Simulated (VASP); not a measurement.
Data:

```
NiSi2
1.0
    0.00000     2.75342     2.75342
    2.75342     0.00000     2.75342
    2.75342     2.75342     0.00000
Si Ni
2 1
Direct
  0.26464   0.24116   0.25002
  0.72309   0.74922   0.76226
  0.01226   0.00962   0.98773
```

These are PBE GGA, VASP's PBE PAW potentials (set 64) (plane waves; VASP) values and carry that method's errors. Numerical set-up: 300 eV cut-off, 14×14×14 Γ-centred mesh, Gaussian smearing of 0.10 eV, potentials Si Ni.

At this cut-off the stress carries a Pulay error, which pulls relaxed volumes low.

**Question.** The ions are relaxed. What does this cell relax into?

**Answer.** 
```
NiSi2
1.0
    0.00000     2.75342     2.75342
    2.75342     0.00000     2.75342
    2.75342     2.75342     0.00000
Si Ni
2 1
Direct
  0.25004   0.25033   0.24974
  0.75031   0.75010   0.74980
  0.99965   0.99957   0.00046
```
Space group Fm-3m (225), at a tolerance of 0.03 Å.

**Question.** How much energy does the relaxation gain?

**Answer.** The energy (σ→0) changes by -25.9 meV/atom, in 6 ionic steps.

```tsv
step	E(σ→0) (eV)	max force (eV/Å)	pressure (GPa)	volume (Å³)
1	-17.2717	0.982	-3.76	41.75
2	-17.3309	0.443	-4.42	41.75
3	-17.3458	0.203	-4.61	41.75
4	-17.3458	0.204	-4.47	41.75
5	-17.3489	0.070	-4.72	41.75
6	-17.3493	0.026	-4.70	41.75
```

The structure is a typed NiSi2 crystal. In the starting cell atoms are displaced from their ideal sites. This run relaxes the ions in a fixed cell. The run is one of a series of settings (EDIFFG = -0.03, IBRION = 2, NSW = 50 against the base run), some of them coarse on purpose. The run is not spin-polarised, so no magnetic state was tried.
